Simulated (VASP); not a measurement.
# RbBi (Fm-3m) in VASP: further runs, part 2 of 3

VASP 6.6.1.

## (3) Single point, PBE

This run uses another cell than the first one, of 26.95 Å³/atom.

File INCAR:

```
PREC = Accurate ; ENCUT = 500
EDIFF = 1E-6 ; ISMEAR = -1
SIGMA = 0.1 ; LREAL = F
LASPH = T ; NELM = 120
ALGO = Normal ; ISIF = 2
LWAVE = F ; LCHARG = T
GGA = PE ; LELF = T
LVHAR = T ; NBANDS = 19
GGA_COMPAT = F
```

File KPOINTS:

```
Automatic mesh
0
Gamma
  5 5 5
```

File POSCAR:

```
RbBi
1.0
    0.0000000000      2.9979942140      2.9979942140
    2.9979942140      0.0000000000      2.9979942140
    2.9979942140      2.9979942140      0.0000000000
Rb Bi
1 1
Direct
    0.0000000000      0.0000000000      0.0000000000
    0.5000000000      0.5000000000      0.5000000000
```

Potentials or basis: VASP PAW PBE potentials, release 64 (Rb_sv, Bi_d).

Command:

```console
cat potpaw_PBE.64/Rb_sv/POTCAR potpaw_PBE.64/Bi_d/POTCAR > POTCAR
mpirun -np 1 vasp_std > vasp.out
```

OUTCAR:

```text
PREC = Accurate
   ENCUT = 500
   EDIFF = 1E-6
   ISMEAR = -1
   LREAL = F
   LASPH = T
   NELM = 120
   ISIF = 2
   GGA = PE

 ion  position               nearest neighbor table
   1  0.000  0.000  0.000-   2 3.00   2 3.00   2 3.00   2 3.00   2 3.00   2 3.00
   2  0.500  0.500  0.500-   1 3.00   1 3.00   1 3.00   1 3.00   1 3.00   1 3.00

  LATTYP: Found a face centered cubic cell.
 ALAT       =     5.9959884280

  Lattice vectors:

 A1 = (   0.0000000000,   2.9979942140,   2.9979942140)
 A2 = (   2.9979942140,   0.0000000000,   2.9979942140)
 A3 = (   2.9979942140,   2.9979942140,   0.0000000000)

Analysis of symmetry for initial positions (statically):
=====================================================================
 Subroutine PRICEL returns:
 Original cell was already a primitive cell.

 Routine SETGRP: Setting up the symmetry group for a
 face centered cubic supercell.

 Subroutine GETGRP returns: Found 48 space group operations
 (whereof 48 operations were pure point group operations)
 out of a pool of 48 trial point group operations.

The static configuration has the point symmetry O_h .

Analysis of symmetry for dynamics (positions and initial velocities):
=====================================================================
 Subroutine PRICEL returns:
 Original cell was already a primitive cell.

 Routine SETGRP: Setting up the symmetry group for a
 face centered cubic supercell.

 Subroutine GETGRP returns: Found 48 space group operations
 (whereof 48 operations were pure point group operations)
 out of a pool of 48 trial point group operations.

The dynamic configuration has the point symmetry O_h .

 Subroutine INISYM returns: Found 48 space group operations
 (whereof 48 operations are pure point group operations),
 and found     1 'primitive' translations

----------------------------------------------------------------------------------------

                                     Primitive cell

  volume of cell :      53.8918

  direct lattice vectors                    reciprocal lattice vectors
     0.000000000  2.997994214  2.997994214    -0.166778174  0.166778174  0.166778174
     2.997994214  0.000000000  2.997994214     0.166778174 -0.166778174  0.166778174
     2.997994214  2.997994214  0.000000000     0.166778174  0.166778174 -0.166778174

  length of vectors
     4.239804077  4.239804077  4.239804077     0.288868271  0.288868271  0.288868271

  position of ions in fractional coordinates (direct lattice)
     0.000000000  0.000000000  0.000000000
     0.500000000  0.500000000  0.500000000

  ion indices of the primitive-cell ions
   primitive index   ion index
                 1           1
                 2           2

----------------------------------------------------------------------------------------

 KPOINTS: Automatic mesh

Automatic generation of k-mesh.
 Grid dimensions read from file:
 generate k-points for:    5    5    5

 Generating k-lattice:

  Cartesian coordinates                     Fractional coordinates (reciprocal lattice)
    -0.033355635  0.033355635  0.033355635     0.200000000  0.000000000  0.000000000
     0.033355635 -0.033355635  0.033355635     0.000000000  0.200000000  0.000000000
     0.033355635  0.033355635 -0.033355635     0.000000000  0.000000000  0.200000000

  Length of vectors
     0.057773654  0.057773654  0.057773654

  Shift w.r.t. Gamma in fractional coordinates (k-lattice)
     0.000000000  0.000000000  0.000000000

 Subroutine IBZKPT returns following result:
 ===========================================

 Found     10 irreducible k-points:

 Following reciprocal coordinates:
            Coordinates               Weight
  0.000000  0.000000  0.000000      1.000000
  0.200000  0.000000  0.000000      8.000000
  0.400000  0.000000  0.000000      8.000000
  0.200000  0.200000  0.000000      6.000000
  0.400000  0.200000  0.000000     24.000000
 -0.400000  0.200000  0.000000     24.000000
 -0.200000  0.200000  0.000000     12.000000
  0.400000  0.400000  0.000000      6.000000
 -0.400000  0.400000  0.000000     12.000000
 -0.400000  0.400000  0.200000     24.000000
   k-points           NKPTS =     10   k-points in BZ     NKDIM =     10   number of bands    NBANDS=     19
   number of dos      NEDOS =    301   number of ions     NIONS =      2
   total plane-waves  NPLWV =  32768
   dimension x,y,z NGX =    32 NGY =   32 NGZ =   32
   dimension x,y,z NGXF=    64 NGYF=   64 NGZF=   64
   ions per type =               1   1
   NGX,Y,Z   is equivalent  to a cutoff of  12.55, 12.55, 12.55 a.u.
   NGXF,Y,Z  is equivalent  to a cutoff of  25.09, 25.09, 25.09 a.u.
 SYSTEM =  unknown system
   PREC   = accura    normal or accurate (medium, high low for compatibility)
   ISTART =      0    job   : 0-new  1-cont  2-samecut
   ICHARG =      2    charge: 1-file 2-atom 10-const
   ISPIN  =      1    spin polarized calculation?
   LNONCOLLINEAR =      F non collinear calculations
   LSORBIT =      F    spin-orbit coupling
   LASPH  =      T    aspherical Exc in radial PAW
   ENCUT  =  500.0 eV  36.75 Ry    6.06 a.u.   7.73  7.73  7.73*2*pi/ulx,y,z
   NELM   =    120;   NELMIN=  2; NELMDL= -5     # of ELM steps
   EDIFF  = 0.1E-05   stopping-criterion for ELM
   LREAL  =      F    real-space projection
   EDIFFG = 0.1E-04   stopping-criterion for IOM
   NSW    =      0    number of steps for IOM
   IBRION =     -1    ionic relax: 0-MD 1-quasi-New 2-CG
   NFREE  =      0    steps in history (QN), initial steepest desc. (CG)
   ISIF   =      2    stress and relaxation
   ISYM   =      2    0-nonsym 1-usesym 2-fastsym
   POTIM  = 0.5000    time-step for ionic-motion
   TEBEG  =    0.0;   TEEND  =   0.0 temperature during run
   PSTRESS=    0.0 pullay stress
   NELECT =      24.0000    total number of electrons
   NUPDOWN=      -1.0000    fix difference up-down
   EMIN   =  10.00;   EMAX   =-10.00  energy-range for DOS
   EFERMI =   0.00;   METHOD = LEGACY
   ISMEAR =    -1;   SIGMA  =   0.10  broadening in eV -4-tet -1-fermi 0-gaus
   EFERMI_NEDOS =   21; number of points for ismear=-14 and -15
   IALGO  =     38    algorithm
   IMIX   =      4    mixing-type and parameters
     AMIX     =   0.40;   BMIX     =  1.00
     AMIX_MAG =   1.60;   BMIX_MAG =  1.00
  volume/ion in A,a.u.               =      26.95       181.84
  Fermi-wavevector in a.u.,A,eV,Ry     =   1.250176  2.362490 21.265087  1.562940
  Thomas-Fermi vector in A             =   2.384182
   LORBIT       =      0    0 simple, 1 ext, 2 COOP (PROOUT), +10 PAW based schemes
   GGA     = PE    functional components
   LHFCALC =     F    Hartree Fock is set to
   AEXX    =    0.0000 exact exchange contribution
   IVDW    =     0    specifies the selected vdW correction
   LEPSILON=     F    determine dielectric tensor
   LRPA    =     F    only Hartree local field effects (RPA)
 non-spin polarized calculation
  energy-cutoff  :      500.00
  volume of cell :       53.89
 maximum number of plane-waves:      1386
   NGX = 15   NGY = 15   NGZ = 15

 number of electron      24.0000004 magnetization

 Free energy of the ion-electron system (eV)
  ---------------------------------------------------
  ext. energy  EPLUGINS =         0.00000000
  ---------------------------------------------------
  free energy    TOTEN  =        -1.42490374 eV

  energy without entropy =       -1.30849155  energy(sigma->0) =       -1.36669764

 E-fermi :   5.6608     XC(G=0): -10.1597

 val. band max:        5.5834919510   @ k =  -0.2000   0.2000   0.0000
 cond. band min:       5.6810844449   @ k =   0.4000   0.2000   0.0000
 fundamental gap:      0.0975924939
 Fermi energy:         5.6607820051

 k-point     1 :       0.0000    0.0000    0.0000
  band No.  band energies     occupation
      1     -20.9730      2.00000
      2     -16.6736      2.00000
      3     -16.6736      2.00000
      4     -16.6234      2.00000
      5     -16.6234      2.00000
      6     -16.6234      2.00000
[... 11 lines left out ...]
     18      11.7042      0.00000
     19      11.7042      0.00000
[... 177 lines left out ...]
 k-point    10 :      -0.4000    0.4000    0.2000
  band No.  band energies     occupation
      1     -20.8945      2.00000
      2     -16.6776      2.00000
      3     -16.6272      2.00000
      4     -16.6205      2.00000
      5     -16.6068      2.00000
      6     -16.5971      2.00000
[... 11 lines left out ...]
     18      14.8012      0.00000
     19      16.1407      0.00000

------------------------ aborting loop because EDIFF is reached ----------------------------------------

  FORCE on cell =-STRESS in cart. coord.  units (eV):
  Direction    XX          YY          ZZ          XY          YZ          ZX
  --------------------------------------------------------------------------------------
  -------------------------------------------------------------------------------------
  Total       10.1214464     10.1214464     10.1214464     -0.0000000      0.0000000     -0.0000000
  in kB      300.9059638    300.9059638    300.9059638     -0.0000000      0.0000000     -0.0000000
  external PRESSURE =     300.9059638 kB  Pullay stress =       0.0000000 kB

 VOLUME and BASIS-vectors are now :
 -----------------------------------------------------------------------------
  energy-cutoff  :      500.00
  volume of cell :       53.89
      direct lattice vectors                 reciprocal lattice vectors
     0.000000000  2.997994214  2.997994214    -0.166778174  0.166778174  0.166778174
     2.997994214  0.000000000  2.997994214     0.166778174 -0.166778174  0.166778174
     2.997994214  2.997994214  0.000000000     0.166778174  0.166778174 -0.166778174

 POSITION                                       TOTAL-FORCE (eV/Angst)
 -----------------------------------------------------------------------------------
      0.00000      0.00000      0.00000         0.000000     -0.000000     -0.000000
      2.99799      2.99799      2.99799        -0.000000      0.000000      0.000000
 -----------------------------------------------------------------------------------
    total drift:                                0.000000     -0.000000      0.000000

  FREE ENERGIE OF THE ION-ELECTRON SYSTEM (eV)
  ---------------------------------------------------
  free  energy   TOTEN  =        -1.4249037398 eV

  energy  without entropy=       -1.3084915490  energy(sigma->0) =       -1.36669764
```

OSZICAR:

```text
N       E                     dE             d eps       ncg     rms          rms(c)
DAV:   1     0.216168078139E+03    0.21617E+03   -0.12728E+04   380   0.144E+03
DAV:   2     0.143950991763E+02   -0.20177E+03   -0.19588E+03   394   0.363E+02
DAV:   3    -0.859086793344E+00   -0.15254E+02   -0.14826E+02   447   0.104E+02
DAV:   4    -0.145326194242E+01   -0.59418E+00   -0.59278E+00   570   0.191E+01
DAV:   5    -0.146979522853E+01   -0.16533E-01   -0.16527E-01   472   0.278E+00    0.126E+01
DAV:   6    -0.143266515290E+01    0.37130E-01   -0.48201E-02   551   0.167E+00    0.792E+00
DAV:   7    -0.142600212186E+01    0.66630E-02   -0.65491E-02   488   0.203E+00    0.289E-01
DAV:   8    -0.142482064030E+01    0.11815E-02   -0.10594E-02   456   0.682E-01    0.654E-02
DAV:   9    -0.142490201106E+01   -0.81371E-04   -0.99973E-04   508   0.164E-01    0.372E-02
DAV:  10    -0.142490277034E+01   -0.75929E-06   -0.59538E-05   494   0.605E-02    0.278E-02
DAV:  11    -0.142490373980E+01   -0.96946E-06   -0.96412E-06   445   0.205E-02
   1 F= -.14249037E+01 E0= -.13666976E+01  d E =-.116412E+00
```

stdout:

```text
POSCAR found type information on POSCAR RbBi
 POSCAR found :  2 types and       2 ions
 scaLAPACK will be used
 LDA part: xc-table for (Slater+PW92), standard interpolation
 POSCAR, INCAR and KPOINTS ok, starting setup
 FFT: planning ... GRIDC
 FFT: planning ... GRID_SOFT
 FFT: planning ... GRID
 WAVECAR not read
 entering main loop
```

Run time: 10 s. Hardware: 1 thread of Intel Xeon (Emerald Rapids), shared host; peak memory 0.17 GiB.

Results:

```yaml
Free_energy: -1.4249 eV
Pressure: 30.1 GPa
Band_gap_on_the_k_mesh: zero (bands 12 and 13 overlap by 2.37 eV)
```

Caveat: the k points lie up to 0.36 Å⁻¹ apart, too coarse for converged energies and pressures of a metal; spin-orbit coupling is left out, which moves the levels of the heavy elements.

[end of part 2 of 3]

The gap in the log of VASP goes by the Fermi energy; the results here count the filled bands.